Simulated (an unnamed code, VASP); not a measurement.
## Cross-check of H2O between VASP and the unnamed code

One calculation is typed for both programs; each brings its own data sets and cutoff. How far apart do they land? The structure shown is the end of the VASP relaxation below.

Calculated with the unnamed code; plane waves, with VASP 6.6.1 beside it; single point at PBE with D3(BJ).

## (1) The structure

The cell holds 3 atoms: 1 O and 2 H. Cell: a = 13.000 Å, b = 12.500 Å, c = 13.000 Å, α = 90.0°, β = 90.0°, γ = 90.0°. Vacuum lies along a, b and c.

## (2) VASP: relaxation, PBE with D3(BJ)

This run makes the geometry at which the two programs are then compared.

Lines of VASP's logs that name or quote its potential files are left out.

INCAR

```
SYSTEM = H2O
PREC = Normal
ENCUT = 400
EDIFF = 1E-05
NELM = 120
ISMEAR = 0
SIGMA = 0.01
LREAL = .FALSE.
ALGO = Fast
GGA = PE
IVDW = 12
NBANDS = 10
LORBIT = 11
LWAVE = .FALSE.
LCHARG = .FALSE.
NCORE = 4
IBRION = 2
NSW = 40
ISIF = 2
EDIFFG = -0.03
POTIM = 0.4
MAXMIX = 40
ISYM = 0
```

POSCAR

```
H2O
1.0
   13.0000000000      0.0000000000      0.0000000000
    0.0000000000     12.5000000000      0.0000000000
    0.0000000000      0.0000000000     13.0000000000
O H
1 2
Direct
    0.5028240000      0.4987606800      0.5247115400
    0.4434901000      0.4785285100      0.4810807700
    0.5565099000      0.5214714900      0.4752884600
```

KPOINTS

```
Automatic mesh
0
Gamma
1 1 1
0 0 0
```

Potentials, in the order of the species: O and H (PBE family, release 64).

Started as:

```sh
$ mpirun -np 4 vasp_gam
```

Numbers of over 12 decimals in the logs are rounded to 6 here.

The program printed:

```text
[banner, memory and clock lines left out]
running    4 mpi-ranks, on    1 nodes
 distrk:  each k-point on    4 cores,    1 groups
 distr:  one band on    4 cores,    1 groups

 POSCAR found type information on POSCAR O H
 POSCAR found :  2 types and       3 ions
 LDA part: xc-table for (Slater+PW92), standard interpolation
 POSCAR, INCAR and KPOINTS ok, starting setup
 FFT: planning ... GRIDC
 FFT: planning ... GRID_SOFT
 FFT: planning ... GRID
 WAVECAR not read
 entering main loop
       N       E                     dE             d eps       ncg     rms          rms(c)
DAV:   1     0.751660012103E+02    0.75166E+02   -0.16483E+03    28   0.308E+02
DAV:   2     0.111520487354E+02   -0.64014E+02   -0.63918E+02    38   0.737E+01
DAV:   3    -0.143658587729E+02   -0.25518E+02   -0.25432E+02    22   0.673E+01
DAV:   4    -0.161427966603E+02   -0.17769E+01   -0.17765E+01    22   0.223E+01
DAV:   5    -0.161598012704E+02   -0.17005E-01   -0.17005E-01    32   0.200E+00    0.771E+00
RMM:   6    -0.143117479914E+02    0.18481E+01   -0.59618E+00    20   0.149E+01    0.301E+00
RMM:   7    -0.142448189423E+02    0.66929E-01   -0.77383E-01    20   0.452E+00    0.206E+00
RMM:   8    -0.141846793179E+02    0.60140E-01   -0.13372E-01    20   0.246E+00    0.204E-01
RMM:   9    -0.141890868627E+02   -0.44075E-02   -0.52614E-02    21   0.913E-01    0.192E-01
RMM:  10    -0.141965300186E+02   -0.74432E-02   -0.58706E-03    20   0.473E-01    0.947E-02
RMM:  11    -0.142000420732E+02   -0.35121E-02   -0.34209E-03    20   0.363E-01    0.126E-01
RMM:  12    -0.142084179414E+02   -0.83759E-02   -0.28164E-02    20   0.882E-01    0.286E-01
RMM:  13    -0.142075587905E+02    0.85915E-03   -0.38124E-03    20   0.381E-01    0.163E-01
RMM:  14    -0.142078662535E+02   -0.30746E-03   -0.44333E-03    20   0.412E-01    0.356E-02
RMM:  15    -0.142090472431E+02   -0.11810E-02   -0.13176E-03    20   0.212E-01    0.492E-02
RMM:  16    -0.142094273900E+02   -0.38015E-03   -0.28571E-04    19   0.967E-02    0.566E-02
RMM:  17    -0.142095858211E+02   -0.15843E-03   -0.38463E-04    20   0.124E-01    0.959E-03
RMM:  18    -0.142096222988E+02   -0.36478E-04   -0.72165E-05    21   0.536E-02    0.104E-02
RMM:  19    -0.142096683733E+02   -0.46075E-04   -0.79286E-06    16   0.182E-02    0.239E-03
RMM:  20    -0.142096903791E+02   -0.22006E-04   -0.24045E-06    16   0.904E-03    0.584E-03
RMM:  21    -0.142097029811E+02   -0.12602E-04   -0.68933E-07    16   0.551E-03    0.557E-03
RMM:  22    -0.142097053000E+02   -0.23189E-05   -0.54594E-06    16   0.145E-02
   1 F= -.14219513E+02 E0= -.14219513E+02  d E =-.142195E+02
[... from here on, the cycles between the ionic steps are left out ...]
   2 F= -.14173382E+02 E0= -.14173382E+02  d E =0.461307E-01
   3 F= -.14233177E+02 E0= -.14233177E+02  d E =-.136640E-01
   4 F= -.14233144E+02 E0= -.14233144E+02  d E =-.136308E-01
   5 F= -.14233607E+02 E0= -.14233607E+02  d E =-.463274E-03
   6 F= -.14233747E+02 E0= -.14233747E+02  d E =-.602672E-03
   7 F= -.14233749E+02 E0= -.14233749E+02  d E =-.604492E-03
   8 F= -.14233749E+02 E0= -.14233749E+02  d E =-.605146E-03
   9 F= -.14233681E+02 E0= -.14233681E+02  d E =0.684424E-04
 trial-energy change:    0.000068  1 .order    0.000079   -0.000106    0.000263
 step:   0.2947(harm=  0.2947)  dis= 0.00038  next Energy=   -14.233764 (dE=-0.153E-04)
 bond charge predicted
       N       E                     dE             d eps       ncg     rms          rms(c)
DAV:   1    -0.142239690334E+02   -0.10289E-03   -0.66140E-03    20   0.674E-01    0.329E-02
RMM:   2    -0.142239569377E+02    0.12096E-04   -0.20893E-04    20   0.109E-01    0.147E-03
RMM:   3    -0.142239592914E+02   -0.23537E-05   -0.13634E-05    16   0.291E-02
  10 F= -.14233767E+02 E0= -.14233767E+02  d E =-.173993E-04
 curvature:  -0.15 expect dE=-0.388E-06 dE for cont linesearch -0.160E-06
 trial: gam=-0.08247 g(F)=  0.262E-05 g(S)=  0.000E+00 ort = 0.106E-04 (trialstep = 0.879E+00)
 search vector abs. value=  0.158E-05
 reached required accuracy - stopping structural energy minimisation
```

From OUTCAR (step 2):

```text
ion  position               nearest neighbor table
   1  0.503  0.499  0.525-   3 0.99   2 0.99
   2  0.443  0.479  0.481-   1 0.99
   3  0.557  0.521  0.475-   1 0.99

 Found      1 irreducible k-points:

   k-points           NKPTS =      1   k-points in BZ     NKDIM =      1   number of bands    NBANDS=     10

   dimension x,y,z NGX =    64 NGY =   64 NGZ =   64
   dimension x,y,z NGXF=   128 NGYF=  128 NGZF=  128

   ENCUT  =  400.0 eV  29.40 Ry    5.42 a.u.  21.20 20.38 21.20*2*pi/ulx,y,z

   NELECT =       8.0000    total number of electrons

 k-points in reciprocal lattice and weights: Automatic mesh
   0.00000000  0.00000000  0.00000000       1.000

 Edisp (eV)   -0.00981

 average (electrostatic) potential at core
       1 -80.5957       2 -44.6314       3 -44.6310

 E-fermi :  -7.0372

 k-point     1 :       0.0000    0.0000    0.0000
  band No.  band energies     occupation
      1     -25.2551      2.00000
      2     -13.0553      2.00000
      3      -9.2245      2.00000
      4      -7.1632      2.00000
      5      -0.9659      0.00000
      6       0.1917      0.00000
      7       0.4517      0.00000
      8       0.7032      0.00000
      9       0.7281      0.00000
    ...

 Edisp (eV)   -0.00981

  Total      -0.72433    -0.84874    -0.78456     0.05689    -0.00505     0.00118
  in kB      -0.54935    -0.64371    -0.59503     0.04315    -0.00383     0.00089
  external pressure =       -0.60 kB  Pullay stress =        0.00 kB

  energy-cutoff  :      400.00
  volume of cell :     2112.50
      direct lattice vectors                 reciprocal lattice vectors
    13.000000000  0.000000000  0.000000000     0.076923077  0.000000000  0.000000000
     0.000000000 12.500000000  0.000000000     0.000000000  0.080000000  0.000000000
     0.000000000  0.000000000 13.000000000     0.000000000  0.000000000  0.076923077

 POSITION                                       TOTAL-FORCE (eV/Angst)
 -----------------------------------------------------------------------------------
      6.53613      6.23485      6.81403         0.001055      0.002485      0.005866
      5.77859      5.98612      6.25698        -0.000672     -0.001733     -0.004487
      7.22199      6.51354      6.18304        -0.000384     -0.000752     -0.001378
 -----------------------------------------------------------------------------------
    total drift:                               -0.004843      0.003070     -0.003848

  FREE ENERGIE OF THE ION-ELECTRON SYSTEM (eV)
  ---------------------------------------------------
  free  energy   TOTEN  =       -14.2337665806 eV

  energy  without entropy=      -14.2337665806  energy(sigma->0) =      -14.23376658

 reached required accuracy - stopping structural energy minimisation

 total charge
# of ion       s       p       d       tot
------------------------------------------
    1        1.591   3.615   0.000   5.206
    2        0.628   0.114   0.000   0.742
    3        0.627   0.114   0.000   0.741
--------------------------------------------------
tot          2.846   3.843   0.000   6.689
```

CONTCAR:

```
H2O
   1.00000000000000
    13.0000000000000000    0.0000000000000000    0.0000000000000000
     0.0000000000000000   12.5000000000000000    0.0000000000000000
     0.0000000000000000    0.0000000000000000   13.0000000000000000
  O               H
     1     2
Direct
     0.5027794858892596    0.4987882343412386    0.5241561663553009
     0.4445067900250281    0.4788892989526481    0.4813062828323820
     0.5555377240857089    0.5210831467061100    0.4756183208123155
```

## (3) the unnamed code: single point, PBE with D3(BJ)

The unnamed code runs on its default PAW (the set named soft_2) files.

The same cell, functional, mesh and smearing now go to the unnamed code, which takes its cutoff from its data sets.

input.yaml

```yaml
crystal:
  lattice:
    - [13.0, 0.0, 0.0]
    - [0.0, 12.5, 0.0]
    - [0.0, 0.0, 13.0]
  atoms:
    - { symbol: O, position: [0.50277949, 0.49878823, 0.52415617] }
    - { symbol: H, position: [0.44450679, 0.4788893, 0.48130628] }
    - { symbol: H, position: [0.55553772, 0.52108315, 0.47561832] }
hamiltonian:
  xc: pbe
  pseudopotentials: { kind: paw }
  dispersion: d3bj
kpoints:
  mp_grid: { grid: [1, 1, 1] }
scf:
  occupations: { method: gaussian, width: 0.01 }
  n_extra_bands: 4
output:
  forces: true
  eigenvalues: true
```

Started as:

```sh
$ dft run input.yaml --threads 4 --pin off --max-ram 9216MiB --backend cpu --events-out ev --progress --plain --runs-dir out
```

The program printed:

```text
scf.n_extra_bands = 4 over 4 filled bands (N_el = 8.0): the run solves 8 bands
Engine: dft, aarch64-unknown-linux-gnu
Pseudopotentials: kind: paw
Pseudopotential: O, paw, valence charge 6, recommended cutoff 420 eV (normal), O.paw
Pseudopotential: H, paw, valence charge 1, recommended cutoff 420 eV (normal), H.paw
Functional definition: PBE
  parameter kappa = 0.804
  parameter beta = 0.066725
  exchange = pbe_x(kappa = kappa, mu = beta*pi^2/3)
  correlation = pbe_c(beta = beta)
Crystal: 3 atoms, lattice volume = 2112.500 Å³
Basis set: ecut = 420 eV, 41193 PW (Γ), exchange–correlation on 180×180×180 points (8 copies of the dense FFT grid, shifted against one another)
Bands: 8, of which v1, the nominal top of the filled ones, is band 4 counted from 1 (3 counted from 0)
Symmetry: 1 space group operations
Space group: P1 (ITA 1), of the structure as read, at distance tolerance 1.3e-4 Å
k-points: 1
Non-local potential: O, projectors of the file, l = 0: 2, l = 1: 2, l = 2: 1
Non-local potential: H, projectors of the file, l = 0: 2, l = 1: 1
PAW form: soft (Blöchl's): semilocal exchange-correlation on the pseudo side does not see the compensation charge
PAW one-centre angular grid: O, 110 points (default); XC on 64 Gauss nodes
PAW one-centre angular grid: H, 110 points (default); XC on 64 Gauss nodes
Initial density: superposition of atomic densities (neutral atoms: chi_scale 0, normalization atom), corrected by the library's trained network
Initial wavefunctions: pseudopotential atomic-orbital guess
Functional: x = pbe(κ = 0.804, μ = 0.219515), c = pbe(β = 0.066725)
SCF iter   1: F=—  HF=-599.229220 eV  |F-HF|=—  |Δ(HF+E_count)|=         —  Δρ=2.46e-4  dr2=2.51e-3  ethr=1.77e-3  ⟨swp⟩=11.0  Hψ=107  notcnv=0
preconditioner: auto → Resta (q_TF=auto, 1.077 Å⁻¹)  ε∞=1.0  [insulator: Δε(μ)=6.210 eV  Ē_g=9.873 eV  σ=0.010 eV  W_gap=1.00  n_scr=32 (ndim 8)  ℏωp=2.0 eV  f_vac=0.941  D(μ)=0.00/eV (n_scr^D=0)  ε∞_Penn≈1.0  vacuum switching on, ρ_ref=7.1e-3 e/Å³]
SCF iter   2: F=—  HF=-599.229579 eV  |F-HF|=—  |Δ(HF+E_count)|=   3.59e-4  Δρ=1.69e-4  dr2=4.23e-4  ethr=3.13e-5  ⟨swp⟩=3.0  Hψ=27  notcnv=0
SCF iter   3: F=—  HF=-599.230088 eV  |F-HF|=—  |Δ(HF+E_count)|=   5.10e-4  Δρ=5.49e-5  dr2=1.00e-4  ethr=5.29e-6  ⟨swp⟩=4.0  Hψ=21  notcnv=0
SCF iter   4: F=—  HF=-599.230296 eV  |F-HF|=—  |Δ(HF+E_count)|=   2.07e-4  Δρ=9.60e-6  dr2=1.69e-6  ethr=1.25e-6  ⟨swp⟩=5.0  Hψ=23  notcnv=0
SCF iter   5: F=—  HF=-599.230321 eV  |F-HF|=—  |Δ(HF+E_count)|=   2.49e-5  Δρ=2.87e-6  dr2=9.73e-8  ethr=2.11e-8  ⟨swp⟩=5.0  Hψ=22  notcnv=0
SCF iter   6: F=-599.230322 eV  HF=-599.230322 eV  |F-HF|=1.52e-9  |Δ(HF+E_count)|=   1.32e-6  Δρ=7.28e-7  dr2=4.17e-9  ethr=1.22e-9  ⟨swp⟩=14.0  Hψ=73  notcnv=0
SCF 1 converged in 6 iterations: F = -599.230322 eV  dr2 = 4.17e-9
  greatest PAW one-centre occupation: 0.869 electrons in one spin orbital (limit 2), on the O atom at site 0 (counted from 0), in its partial waves of l = 0
SCF converged after 6 iterations
Free energy (F): -599.230322 eV
Harris-Foulkes:  -599.230322 eV  (|F-HF|=1.52e-9)
Internal energy: -599.230322 eV  (E = F + TS)
E sigma→0 (E₀):  -599.230322 eV
Fermi energy:    -4.051390 eV
--- Per-component energies (eV) ---
  E_band       = -109.205116
  E_kinetic    = 201.942309
  E_local      = -1166.446525  (includes V_loc(G=0)·N_el)
  E_nonlocal   = 51.597768
  E_hartree    = 478.444670
  E_xc         = -90.518062
  E_vxc        = -115.601970  (∫ρ·V_xc dr)
  E_paw        = -159.594245  (= ΣΔE_a)
  E_vpaw       = -37.584830  (= ΣTr[D̂ρ^β])
  E_aug_tail   = -0.000046  (compensation charges beyond the density's cutoff)
  E_ewald      = 85.353617
  E_disp       = -0.009807  (pairwise vdW)
  E_smearing   = -0.000000  (= −TS)
  E_closure    = 0.000000  (closes the sum)
  Σ components = -599.230322   (vs F -599.230322, Δ=0.00e0)
--- Forces (eV/Å), atoms counted from 1 ---
  atom   1  O     -0.00444422     0.00428916    -0.12556815
  atom   2  H      0.15105217     0.05202768     0.05391933
  atom   3  H     -0.14662584    -0.05632231     0.07166152
  max |Σ_I F_I| component: 1.79e-5 eV/Å
--- Band table (eV) ---
  k-point 0: bands = ["-25.1829", "-13.0042", "-9.2555", "-7.1600", "-0.9428", "0.2107", "0.4641", "0.7206"]
```

It took 1.6 s on 4 threads of Arm Neoverse V2, shared host; peak memory 0.97 GiB.

## (4) Comparison

Known differences besides the potentials themselves: the cutoff is 420 eV in the unnamed code and 400 eV in VASP (PREC = Normal); VASP leaves aspherical gradient terms in its spheres out (LASPH is not set), the unnamed code keeps them. Total energies have different zeros and are not compared.

The two programs side by side:

| quantity | unnamed code | VASP | difference |
| --- | --- | --- | --- |
| gap on the k mesh (eV) | 6.217 | 6.197 | +0.020 |

At this near-relaxed geometry the largest component of a force difference is 152 meV/Å.

## (5) What the set-up changes

Further runs change the set-up of one program: the unnamed code's method, potentials or start, or VASP's data sets, cutoff or form of LDA. The table gives the unnamed code less VASP for each quantity, since a change that brings one quantity closer may part another.

| run | r.m.s. force difference (meV/Å) | gap on the k mesh (eV) |
| --- | --- | --- |
| as above | 92 | 0.020 |
| unnamed code's larger PAW set (cutoff 1000 eV) | 108 | 0.022 |
| norm-conserving potentials (cutoff 1240 eV) | 119 | 0.0022 |

Wall times of the further runs, in the table's order: the unnamed code 6.2 s and the unnamed code 5.8 s, on 4 threads of Arm Neoverse V2, shared host.

## (6) What came out

| Quantity | Value |
| --- | --- |
| r.m.s. force difference (single point, PBE with D3(BJ)) | 92 meV/Å |

What this shows: The r.m.s. force difference is 92 meV/Å (single point, PBE with D3(BJ)), beyond the 12 meV/Å picked in this series as the mark of a large difference. Single point, PBE with D3(BJ), norm-conserving potentials (cutoff 1240 eV): r.m.s. force difference goes from 92 to 119 meV/Å; the difference in gap on the k mesh goes from 0.020 to 0.0022 eV. Such differences can come from data sets, numerical settings and the points named under the comparisons, not from the functional's error against experiment.

[Lines on the potential files, build, host, timing and source positions are cut from VASP's logs without a mark.]

[Logs are printed without paths, hosts, clocks, repeated set-up lines and the standing remarks that a program may print on its own settings, such as how far it seeks lower states.]

[Hosts, paths, dates, database ids (printed as entryN), source tags and the programs' standing remarks are cut or masked in the printed files.]
